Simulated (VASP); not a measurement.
## HfGe in VASP: the effect of exact exchange

Crystal: HfGe.

```
Hf Ge
1.0
     3.21967    0.00000    0.00000
     0.00000    3.21967    0.00000
     0.00000    0.00000    4.10843
Hf Ge
1 1
Direct
  0.50000 0.50000 0.00000
  0.00000 0.00000 0.00000
```

The cell was built by a generator and needn't be a form met in nature.

Alike in all runs:

```yaml
Program: VASP 6.6.1
Task: single point
Functional: PBE0(alpha)
Potentials_or_basis: VASP PAW PBE potentials, release 64 (Hf_pv, Ge_d)
Cutoff: 520 eV
k_mesh: 4 × 4 × 4
Occupations: fermi-dirac, width 0.05 eV
Spin: no spin polarisation
```

| exact exchange | pressure (GPa) |
| --- | --- |
| 0.2 | ? |
| 0.25 | 61.1 |
| 0.3 | 60.7 |

Problem. What does the run with exact exchange 0.2 give?

Solution. Pressure 59.8 GPa.

Caveats: all runs use coarse meshes; the pressure on the cell as given is tens of GPa; the PAW data sets were made with another functional, which shifts forces and pressure a little.

Cost: 3 timed runs behind this (PBE0(alpha) single point; inputs of 2 atoms) needed 20 to 26 min of wall time each, on one MPI rank of AMD EPYC 7571. Launch command: `mpirun -np 1 vasp_std > vasp.out`. The hosts were shared with other jobs, which can slow a run.
